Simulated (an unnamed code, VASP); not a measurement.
# Ta72C (C in Ta(100), 2x2) in two plane-wave programs

One calculation is typed for both programs; each brings its own data sets. How far apart do they land? Of the first pair: The structure shown is the start of the unnamed-code relaxation below; VASP solves that cell, so the two are compared at the walk's first step.

Program: the unnamed code. Level of theory: plane waves, with VASP 6.6.1 beside it; PBE. Results are calculated unless marked as measured.

### Step 1. The structure

The cell holds 73 atoms: 72 Ta and 1 C. Cell: a = 6.605 Å, b = 6.605 Å, c = 29.723 Å, α = 90.0°, β = 90.0°, γ = 90.0°. It derives from Ta, repeated 2×2×18. The structure's axis is c.

### Step 2. The unnamed code: relaxation, PBE

The unnamed code runs on its PAW soft_1 files.

The two programs are compared at the cell with which this relaxation starts, whose forces are those of its first step.

The input, input.yaml:

```yaml
crystal:
  lattice:
    - [6.60512, 0.0, 0.0]
    - [0.0, 6.60512, 0.0]
    - [0.0, 0.0, 29.72304]
  atoms:
    - { symbol: Ta, position: [0.0, 0.0, 0.0277777778] }
    - { symbol: Ta, position: [0.0, 0.5, 0.0277777778] }
    - { symbol: Ta, position: [0.5, 0.0, 0.0277777778] }
    - { symbol: Ta, position: [0.5, 0.5, 0.0277777778] }
    - { symbol: Ta, position: [0.25, 0.25, 0.0833333333] }
    - { symbol: Ta, position: [0.25, 0.75, 0.0833333333] }
    - { symbol: Ta, position: [0.75, 0.25, 0.0833333333] }
    - { symbol: Ta, position: [0.75, 0.75, 0.0833333333] }
    - { symbol: Ta, position: [0.0, 0.0, 0.1388888889] }
    - { symbol: Ta, position: [0.0, 0.5, 0.1388888889] }
    - { symbol: Ta, position: [0.5, 0.0, 0.1388888889] }
    - { symbol: Ta, position: [0.5, 0.5, 0.1388888889] }
    - { symbol: Ta, position: [0.25, 0.25, 0.1944444444] }
    - { symbol: Ta, position: [0.25, 0.75, 0.1944444444] }
    - { symbol: Ta, position: [0.75, 0.25, 0.1944444444] }
    - { symbol: Ta, position: [0.75, 0.75, 0.1944444444] }
    - { symbol: Ta, position: [0.0, 0.0, 0.25] }
    - { symbol: Ta, position: [0.0, 0.5, 0.25] }
    - { symbol: Ta, position: [0.5, 0.0, 0.25] }
    - { symbol: Ta, position: [0.5, 0.5, 0.25] }
    - { symbol: Ta, position: [0.25, 0.25, 0.3055555556] }
    - { symbol: Ta, position: [0.25, 0.75, 0.3055555556] }
    - { symbol: Ta, position: [0.75, 0.25, 0.3055555556] }
    - { symbol: Ta, position: [0.75, 0.75, 0.3055555556] }
    - { symbol: Ta, position: [0.0, 0.0, 0.3611111111] }
    - { symbol: Ta, position: [0.0, 0.5, 0.3611111111] }
    - { symbol: Ta, position: [0.5, 0.0, 0.3611111111] }
    - { symbol: Ta, position: [0.5, 0.5, 0.3611111111] }
    - { symbol: Ta, position: [0.25, 0.25, 0.4166666667] }
    - { symbol: Ta, position: [0.25, 0.75, 0.4166666667] }
    - { symbol: Ta, position: [0.75, 0.25, 0.4166666667] }
    - { symbol: Ta, position: [0.75, 0.75, 0.4166666667] }
    - { symbol: Ta, position: [0.0, 0.0, 0.4722222222] }
    - { symbol: Ta, position: [0.0, 0.5, 0.4722222222] }
    - { symbol: Ta, position: [0.5, 0.0, 0.4722222222] }
    - { symbol: Ta, position: [0.5, 0.5, 0.4722222222] }
    - { symbol: Ta, position: [0.25, 0.25, 0.5277777778] }
    - { symbol: Ta, position: [0.25, 0.75, 0.5277777778] }
    - { symbol: Ta, position: [0.75, 0.25, 0.5277777778] }
    - { symbol: Ta, position: [0.75, 0.75, 0.5277777778] }
    - { symbol: Ta, position: [0.0, 0.0, 0.5833333333] }
    - { symbol: Ta, position: [0.0, 0.5, 0.5833333333] }
    - { symbol: Ta, position: [0.5, 0.0, 0.5833333333] }
    - { symbol: Ta, position: [0.5, 0.5, 0.5833333333] }
    - { symbol: Ta, position: [0.25, 0.25, 0.6388888889] }
    - { symbol: Ta, position: [0.25, 0.75, 0.6388888889] }
    - { symbol: Ta, position: [0.75, 0.25, 0.6388888889] }
    - { symbol: Ta, position: [0.75, 0.75, 0.6388888889] }
    - { symbol: Ta, position: [0.0, 0.0, 0.6944444444] }
    - { symbol: Ta, position: [0.0, 0.5, 0.6944444444] }
    - { symbol: Ta, position: [0.5, 0.0, 0.6944444444] }
    - { symbol: Ta, position: [0.5, 0.5, 0.6944444444] }
    - { symbol: C, position: [0.5, 0.5, 0.5277777778] }
    - { symbol: Ta, position: [0.25, 0.25, 0.75] }
    - { symbol: Ta, position: [0.25, 0.75, 0.75] }
    - { symbol: Ta, position: [0.75, 0.25, 0.75] }
    - { symbol: Ta, position: [0.75, 0.75, 0.75] }
    - { symbol: Ta, position: [0.0, 0.0, 0.8055555556] }
    - { symbol: Ta, position: [0.0, 0.5, 0.8055555556] }
    - { symbol: Ta, position: [0.5, 0.0, 0.8055555556] }
    - { symbol: Ta, position: [0.5, 0.5, 0.8055555556] }
    - { symbol: Ta, position: [0.25, 0.25, 0.8611111111] }
    - { symbol: Ta, position: [0.25, 0.75, 0.8611111111] }
    - { symbol: Ta, position: [0.75, 0.25, 0.8611111111] }
    - { symbol: Ta, position: [0.75, 0.75, 0.8611111111] }
    - { symbol: Ta, position: [0.0, 0.0, 0.9166666667] }
    - { symbol: Ta, position: [0.0, 0.5, 0.9166666667] }
    - { symbol: Ta, position: [0.5, 0.0, 0.9166666667] }
    - { symbol: Ta, position: [0.5, 0.5, 0.9166666667] }
    - { symbol: Ta, position: [0.25, 0.25, 0.9722222222] }
    - { symbol: Ta, position: [0.25, 0.75, 0.9722222222] }
    - { symbol: Ta, position: [0.75, 0.25, 0.9722222222] }
    - { symbol: Ta, position: [0.75, 0.75, 0.9722222222] }
kpoints:
  mp_grid: { grid: [4, 4, 1] }
hamiltonian:
  xc: pbe
  pseudopotentials: { kind: paw, paw: { folder: soft_1 } }
scf:
  occupations: { method: fermi_dirac, width: 0.1 }
relax:
  f_tol: 0.03
  max_steps: 40
  constraints:
    - { sites: [0, 1, 2, 3, 4, 5, 6, 7, 8, 9, 10, 11, 12, 13, 14, 15, 16, 17, 18, 19, 53, 54, 55, 56, 57, 58, 59, 60, 61, 62, 63, 64, 65, 66, 67, 68, 69, 70, 71, 72] }
```

Launch:

```sh
$ dft run input.yaml --threads 4 --pin off --max-ram 15360MiB --backend cpu --events-out ev --progress --plain --runs-dir out
```

Numbers of over 12 decimals in the logs are rounded to 6 here.

Output:

```text
Warning: crystal.symmetry: narrowed to the stabiliser of the relax constraints — unitary ops 16 → 8; lowered at sites 20, 21, 22, 23, 53, 54, 55, 56 (the operations that carried what is held of a site onto what its image site leaves free; the constrained walk keeps no symmetry that its constraints do not admit)
Engine: dft, aarch64-unknown-linux-gnu
Pseudopotentials: kind: paw
Pseudopotential: Ta, paw, valence charge 13, recommended cutoff 420 eV (normal), soft_1/Ta.paw
Pseudopotential: C, paw, valence charge 4, recommended cutoff 420 eV (normal), soft_1/C.paw
Functional definition: PBE
  parameter kappa = 0.804
  parameter beta = 0.066725
  exchange = pbe_x(kappa = kappa, mu = beta*pi^2/3)
  correlation = pbe_c(beta = beta)
Crystal: 73 atoms, lattice volume = 1296.745 Å³
Basis set: ecut = 420 eV, 25307 PW (Γ), exchange–correlation on 90×90×400 points (8 copies of the dense FFT grid, shifted against one another)
Bands: 564, of which v1, the nominal top of the filled ones, is band 470 counted from 1 (469 counted from 0)
Symmetry: 8 space group operations
k-points: 6 of 16
Non-local potential: Ta, projectors of the file, l = 0: 3, l = 1: 2, l = 2: 2, l = 3: 1
Non-local potential: C, projectors of the file, l = 0: 2, l = 1: 2, l = 2: 1
PAW form: soft (Blöchl's): semilocal exchange-correlation on the pseudo side does not see the compensation charge
PAW one-centre angular grid: Ta, 590 points (default); XC on 64 Gauss nodes
PAW one-centre angular grid: C, 110 points (default); XC on 64 Gauss nodes
Initial density: superposition of atomic densities (chi_scale 0.1, normalization cell, long waves 39 % of neutral atoms (reshape's long-wave potential 1.39 eV rms, cloud 2.46 Å wide))
Initial wavefunctions: pseudopotential atomic-orbital guess
Functional: x = pbe(κ = 0.804, μ = 0.219515), c = pbe(β = 0.066725)
SCF iter   1: F=—  HF=-715477.169380 eV  |F-HF|=—  |Δ(HF+E_count)|=         —  Δρ=7.06e-2  dr2=5.89e3  ethr=3.10e-3  ⟨swp⟩=6.5  Hψ=13767  notcnv=0  defer=1
preconditioner: auto → Kerker (q_TF=auto, 2.586 Å⁻¹)  [metal: Δε(μ)=0.014 eV  Ē_g=4.471 eV  σ=0.100 eV  W_gap=0.03  n_scr=372 (ndim 8)  ℏωp=19.7 eV  f_vac=0.000  D(μ)=62.91/eV (n_scr^D=544)]
SCF iter   2: F=—  HF=-715448.458763 eV  |F-HF|=—  |Δ(HF+E_count)|=    2.87e1  Δρ=3.69e-2  dr2=1.45e3  ethr=3.10e-3  ⟨swp⟩=3.0  Hψ=5522  notcnv=0  defer=74
SCF iter   3: F=—  HF=-715440.219031 eV  |F-HF|=—  |Δ(HF+E_count)|=    8.24e0  Δρ=1.04e-2  dr2=9.37e1  ethr=3.10e-3  ⟨swp⟩=4.0  Hψ=8987  notcnv=0  defer=125
SCF iter   4: F=—  HF=-715439.770936 eV  |F-HF|=—  |Δ(HF+E_count)|=   4.48e-1  Δρ=3.01e-3  dr2=4.35e-1  ethr=3.10e-3  ⟨swp⟩=1.0  Hψ=3257  notcnv=0  defer=125
SCF iter   5: F=—  HF=-715439.747851 eV  |F-HF|=—  |Δ(HF+E_count)|=   2.31e-2  Δρ=9.36e-4  dr2=9.23e-1  ethr=4.63e-5  ⟨swp⟩=2.0  Hψ=4160  notcnv=0  defer=127
SCF iter   6: F=—  HF=-715439.743016 eV  |F-HF|=—  |Δ(HF+E_count)|=   4.83e-3  Δρ=2.43e-4  dr2=7.01e-2  ethr=4.63e-5  ⟨swp⟩=1.0  Hψ=3653  notcnv=0  defer=127
SCF iter   7: F=—  HF=-715439.742626 eV  |F-HF|=—  |Δ(HF+E_count)|=   3.90e-4  Δρ=7.57e-5  dr2=3.07e-3  ethr=7.46e-6  ⟨swp⟩=1.2  Hψ=3258  notcnv=0  defer=127
SCF iter   8: F=—  HF=-715439.740362 eV  |F-HF|=—  |Δ(HF+E_count)|=   2.26e-3  Δρ=3.18e-5  dr2=2.92e-5  ethr=3.26e-7  ⟨swp⟩=2.0  Hψ=4377  notcnv=0  defer=127
SCF iter   9: F=-715439.740356 eV  HF=-715439.740358 eV  |F-HF|=2.48e-6  |Δ(HF+E_count)|=   3.53e-6  Δρ=1.23e-5  dr2=2.85e-6  ethr=2.39e-9  ⟨swp⟩=4.0  Hψ=8330  notcnv=0
SCF 1 converged in 9 iterations: F = -715439.740356 eV  dr2 = 2.85e-6
  greatest PAW one-centre occupation: 0.999 electrons in one spin orbital (limit 2), on the Ta atom at site 32 (counted from 0), in its partial waves of l = 0
relax step   1: F+E_penalty+E_count = -715439.74035566 eV  Δ(F+E_penalty+E_count) = +0.000e0 eV  max|allowed force component| = 1.894e1 eV/Å  Δτ_max = 0.0000 Å  (9 SCF iters, dr2 threshold 2.25e-5 eV, accepted)
Initial density: handed on by an earlier stage of this run
Initial wavefunctions: those handed on with the density
iter 1 solved again at ethr=4.93e-4 eV; its pass at ethr=3.10e-3 eV (dr2=4.63e0 eV) is discarded
SCF iter   1: F=—  HF=-715444.851396 eV  |F-HF|=—  |Δ(HF+E_count)|=         —  Δρ=1.09e-2  dr2=4.08e0  ethr=4.93e-4  ⟨swp⟩=1.0  Hψ=10505  notcnv=0  defer=126
preconditioner: auto → Kerker (q_TF=auto, 2.586 Å⁻¹)  [metal: Δε(μ)=0.002 eV  Ē_g=4.226 eV  σ=0.100 eV  W_gap=0.01  n_scr=372 (ndim 8)  ℏωp=19.7 eV  f_vac=0.000  D(μ)=92.07/eV (n_scr^D=1020)]
SCF iter   2: F=—  HF=-715444.499808 eV  |F-HF|=—  |Δ(HF+E_count)|=   3.52e-1  Δρ=5.39e-3  dr2=1.21e0  ethr=4.34e-4  ⟨swp⟩=2.0  Hψ=4656  notcnv=0  defer=126
SCF iter   3: F=—  HF=-715444.373383 eV  |F-HF|=—  |Δ(HF+E_count)|=   1.26e-1  Δρ=6.49e-4  dr2=3.01e-2  ethr=1.28e-4  ⟨swp⟩=2.0  Hψ=4775  notcnv=0  defer=126
[...]
atom  19  Ta     0.00000000     0.00000000    -0.25979584
  atom  20  Ta    -0.00000000     0.00000000    -0.14393193
  atom  21  Ta    -0.00006815    -0.00006815     0.00054138
  atom  22  Ta    -0.00006815     0.00006815     0.00054138
  atom  23  Ta     0.00006815    -0.00006815     0.00054138
  atom  24  Ta     0.00006815     0.00006815     0.00054138
  atom  25  Ta    -0.00000000     0.00000000     0.00354438
  atom  26  Ta     0.00000000     0.00000000    -0.00304784
  atom  27  Ta     0.00000000     0.00000000    -0.00304784
  atom  28  Ta    -0.00000000     0.00000000     0.00378741
  atom  29  Ta    -0.00143158    -0.00143158     0.00059713
  atom  30  Ta    -0.00143158     0.00143158     0.00059713
  atom  31  Ta     0.00143158    -0.00143158     0.00059713
  atom  32  Ta     0.00143158     0.00143158     0.00059713
  atom  33  Ta     0.00000000     0.00000000     0.00581457
  atom  34  Ta     0.00000000     0.00000000    -0.00336869
  atom  35  Ta     0.00000000     0.00000000    -0.00336869
  atom  36  Ta    -0.00000000     0.00000000    -0.00174086
  atom  37  Ta     0.00026226     0.00026226     0.00146451
  atom  38  Ta     0.00026226    -0.00026226     0.00146451
  atom  39  Ta    -0.00026226     0.00026226     0.00146451
  atom  40  Ta    -0.00026226    -0.00026226     0.00146451
  atom  41  Ta     0.00000000     0.00000000    -0.00488475
  atom  42  Ta     0.00000000     0.00000000    -0.00082797
[...]
atom  66  Ta    -0.00000000     0.00000000    -0.00271830
  atom  67  Ta    -0.00000000     0.00000000    -0.00249349
  atom  68  Ta     0.00000000     0.00000000    -0.00249349
  atom  69  Ta    -0.00000000     0.00000000    -0.00562574
  atom  70  Ta    -0.00245006    -0.00245006     0.00700864
  atom  71  Ta    -0.00245006     0.00245006     0.00700864
  atom  72  Ta     0.00245006    -0.00245006     0.00700864
  atom  73  Ta     0.00245006     0.00245006     0.00700864
  max |Σ_I F_I| component: 5.13e-7 eV/Å
--- Relaxed structure (6 steps of the walk, 6 accepted, 0 SCFs on fresh bases) ---
  F+E_penalty+E_count = -715445.55190708 eV   max|allowed force component| = 5.815e-3 eV/Å
  atoms:
    - { symbol: Ta, position: [0.0, 0.0, 0.027778] }
    - { symbol: Ta, position: [0.0, 0.500000, 0.027778] }
    - { symbol: Ta, position: [0.500000, 0.0, 0.027778] }
    - { symbol: Ta, position: [0.500000, 0.500000, 0.027778] }
    - { symbol: Ta, position: [0.250000, 0.250000, 0.083333] }
    - { symbol: Ta, position: [0.250000, 0.750000, 0.083333] }
    - { symbol: Ta, position: [0.750000, 0.250000, 0.083333] }
    - { symbol: Ta, position: [0.750000, 0.750000, 0.083333] }
    - { symbol: Ta, position: [0.0, 0.0, 0.138889] }
    - { symbol: Ta, position: [0.0, 0.500000, 0.138889] }
    - { symbol: Ta, position: [0.500000, 0.0, 0.138889] }
    - { symbol: Ta, position: [0.500000, 0.500000, 0.138889] }
    - { symbol: Ta, position: [0.250000, 0.250000, 0.194444] }
    - { symbol: Ta, position: [0.250000, 0.750000, 0.194444] }
    - { symbol: Ta, position: [0.750000, 0.250000, 0.194444] }
    - { symbol: Ta, position: [0.750000, 0.750000, 0.194444] }
    - { symbol: Ta, position: [0.0, 0.0, 0.250000] }
    - { symbol: Ta, position: [0.0, 0.500000, 0.250000] }
    - { symbol: Ta, position: [0.500000, 0.0, 0.250000] }
    - { symbol: Ta, position: [0.500000, 0.500000, 0.250000] }
    - { symbol: Ta, position: [0.250168, 0.250168, 0.304511] }
    - { symbol: Ta, position: [0.250168, 0.749832, 0.304511] }
    - { symbol: Ta, position: [0.749832, 0.250168, 0.304511] }
    - { symbol: Ta, position: [0.749832, 0.749832, 0.304511] }
[...]
- { symbol: C, position: [0.500000, 0.500000, 0.527378] }
[...]
- { symbol: Ta, position: [0.0, 0.0, 0.916667] }
    - { symbol: Ta, position: [0.0, 0.500000, 0.916667] }
    - { symbol: Ta, position: [0.500000, 0.0, 0.916667] }
    - { symbol: Ta, position: [0.500000, 0.500000, 0.916667] }
    - { symbol: Ta, position: [0.250000, 0.250000, 0.972222] }
    - { symbol: Ta, position: [0.250000, 0.750000, 0.972222] }
    - { symbol: Ta, position: [0.750000, 0.250000, 0.972222] }
    - { symbol: Ta, position: [0.750000, 0.750000, 0.972222] }
```

The job ended after 30 min (4 threads of Arm Neoverse N1, shared host; peak memory 9 GiB).

The column dr2 measures how far the density is from self-consistency, as an energy; F and HF (Harris–Foulkes) agree once it is small.

### Step 3. VASP: single point, PBE, start cell, pair 1

The same cell, functional, mesh and smearing now go to VASP, with its own data sets.

Lines of VASP's logs that name or quote its potential files are left out.

The input, INCAR:

```
SYSTEM = Ta72C
PREC = Accurate
ENCUT = 520
EDIFF = 1E-06
NELM = 120
ISMEAR = -1
SIGMA = 0.1
LREAL = Auto
ALGO = Normal
GGA = PE
NBANDS = 464
LASPH = .TRUE.
LORBIT = 11
LWAVE = .FALSE.
LCHARG = .FALSE.
ISIF = 2
GGA_COMPAT = .FALSE.
KPAR = 4
```

The input, POSCAR:

```
Ta72C
1.0
    6.6051200000      0.0000000000      0.0000000000
    0.0000000000      6.6051200000      0.0000000000
    0.0000000000      0.0000000000     29.7230400000
Ta C
72 1
Direct
    1.0000000000      1.0000000000      0.0277777778
    1.0000000000      0.5000000000      0.0277777778
    0.5000000000      1.0000000000      0.0277777778
    0.5000000000      0.5000000000      0.0277777778
    0.2500000000      0.2500000000      0.0833333333
    0.2500000000      0.7500000000      0.0833333333
    0.7500000000      0.2500000000      0.0833333333
    0.7500000000      0.7500000000      0.0833333333
    1.0000000000      1.0000000000      0.1388888889
    1.0000000000      0.5000000000      0.1388888889
    0.5000000000      1.0000000000      0.1388888889
    0.5000000000      0.5000000000      0.1388888889
    0.2500000000      0.2500000000      0.1944444444
    0.2500000000      0.7500000000      0.1944444444
    0.7500000000      0.2500000000      0.1944444444
    0.7500000000      0.7500000000      0.1944444444
    1.0000000000      1.0000000000      0.2500000000
    1.0000000000      0.5000000000      0.2500000000
    0.5000000000      1.0000000000      0.2500000000
    0.5000000000      0.5000000000      0.2500000000
    0.2500000000      0.2500000000      0.3055555556
    0.2500000000      0.7500000000      0.3055555556
    0.7500000000      0.2500000000      0.3055555556
    0.7500000000      0.7500000000      0.3055555556
    1.0000000000      1.0000000000      0.3611111111
    1.0000000000      0.5000000000      0.3611111111
    0.5000000000      1.0000000000      0.3611111111
    0.5000000000      0.5000000000      0.3611111111
    0.2500000000      0.2500000000      0.4166666667
    0.2500000000      0.7500000000      0.4166666667
    0.7500000000      0.2500000000      0.4166666667
    0.7500000000      0.7500000000      0.4166666667
    1.0000000000      1.0000000000      0.4722222222
    1.0000000000      0.5000000000      0.4722222222
    0.5000000000      1.0000000000      0.4722222222
    0.5000000000      0.5000000000      0.4722222222
    0.2500000000      0.2500000000      0.5277777778
    0.2500000000      0.7500000000      0.5277777778
    0.7500000000      0.2500000000      0.5277777778
    0.7500000000      0.7500000000      0.5277777778
    1.0000000000      1.0000000000      0.5833333333
    1.0000000000      0.5000000000      0.5833333333
    0.5000000000      1.0000000000      0.5833333333
    0.5000000000      0.5000000000      0.5833333333
    0.2500000000      0.2500000000      0.6388888889
    0.2500000000      0.7500000000      0.6388888889
    0.7500000000      0.2500000000      0.6388888889
    0.7500000000      0.7500000000      0.6388888889
    1.0000000000      1.0000000000      0.6944444444
    1.0000000000      0.5000000000      0.6944444444
    0.5000000000      1.0000000000      0.6944444444
    0.5000000000      0.5000000000      0.6944444444
    0.2500000000      0.2500000000      0.7500000000
    0.2500000000      0.7500000000      0.7500000000
    0.7500000000      0.2500000000      0.7500000000
    0.7500000000      0.7500000000      0.7500000000
    1.0000000000      1.0000000000      0.8055555556
    1.0000000000      0.5000000000      0.8055555556
    0.5000000000      1.0000000000      0.8055555556
    0.5000000000      0.5000000000      0.8055555556
    0.2500000000      0.2500000000      0.8611111111
    0.2500000000      0.7500000000      0.8611111111
    0.7500000000      0.2500000000      0.8611111111
    0.7500000000      0.7500000000      0.8611111111
    1.0000000000      1.0000000000      0.9166666667
    1.0000000000      0.5000000000      0.9166666667
    0.5000000000      1.0000000000      0.9166666667
    0.5000000000      0.5000000000      0.9166666667
    0.2500000000      0.2500000000      0.9722222222
    0.2500000000      0.7500000000      0.9722222222
    0.7500000000      0.2500000000      0.9722222222
    0.7500000000      0.7500000000      0.9722222222
    0.5000000000      0.5000000000      0.5277777778
```

The input, KPOINTS:

```
Automatic mesh
0
Gamma
4 4 1
0 0 0
```

Potentials, in the order of the species: Ta_pv and C (PBE family, release 64).

Launch:

```sh
$ mpirun -np 8 vasp_std
```

Output:

```text
[banner, memory and clock lines left out]
running    8 mpi-ranks, on    1 nodes
[...]
|                                                                             |
|           W    W    AA    RRRRR   N    N  II  N    N   GGGG   !!!           |
|           W    W   A  A   R    R  NN   N  II  NN   N  G    G  !!!           |
|           W    W  A    A  R    R  N N  N  II  N N  N  G       !!!           |
|           W WW W  AAAAAA  RRRRR   N  N N  II  N  N N  G  GGG   !            |
|           WW  WW  A    A  R   R   N   NN  II  N   NN  G    G                |
|           W    W  A    A  R    R  N    N  II  N    N   GGGG   !!!           |
|                                                                             |
|     For optimal performance we recommend to set                             |
|       NCORE = 2 up to number-of-cores-per-socket                            |
|     NCORE specifies how many cores store one orbital (NPAR=cpu/NCORE).      |
|     This setting can greatly improve the performance of VASP for DFT.       |
|     The default, NCORE=1 might be grossly inefficient on modern             |
|     multi-core architectures or massively parallel machines. Do your        |
|     Unfortunately you need to use the default for GW and RPA                |
|     calculations (for HF NCORE is supported but not extensively tested      |
|     yet).                                                                   |
|                                                                             |

 LDA part: xc-table for (Slater+PW92), standard interpolation
 POSCAR, INCAR and KPOINTS ok, starting setup
[...]
entering main loop
       N       E                     dE             d eps       ncg     rms          rms(c)
DAV:   1     0.919376694942E+04    0.91938E+04   -0.43465E+05  5568   0.181E+03
DAV:   2    -0.239502224182E+03   -0.94333E+04   -0.92082E+04  5568   0.562E+02
DAV:   3    -0.857317092949E+03   -0.61781E+03   -0.57545E+03  6912   0.116E+02
DAV:   4    -0.892756667120E+03   -0.35440E+02   -0.32715E+02  6512   0.215E+01
[...]
DAV:  35    -0.855665632879E+03    0.10203E-04   -0.14950E-05  6176   0.951E-03    0.654E-02
DAV:  36    -0.855665630779E+03    0.20996E-05   -0.37698E-06  5040   0.523E-03    0.228E-02
DAV:  37    -0.855665630874E+03   -0.94224E-07   -0.16335E-06  3504   0.251E-03
   1 F= -.85566563E+03 E0= -.85414016E+03  d E =-.305094E+01
```

Parts of OUTCAR (step 3):

```text
  FREE ENERGIE OF THE ION-ELECTRON SYSTEM (eV)
  ---------------------------------------------------
  free  energy   TOTEN  =      -855.6656308736 eV

  energy  without entropy=     -852.6146901486  energy(sigma->0) =     -854.14016051
```

The run ends at a pressure of 6.27 GPa, with forces up to 19 eV/Å.

(Continued in part 2 of 2.)

[Lines on the potential files, build, host, timing and source positions are cut from VASP's logs without a mark.]

[Logs are printed without paths, hosts, clocks, repeated set-up lines and the standing remarks that a program may print on its own settings, such as how far it seeks lower states.]

[Hosts, paths, dates, database ids (printed as entryN), source tags and the programs' standing remarks are cut or masked in the printed files.]

[VASP runs that did not converge can be left out without a line of their own.]
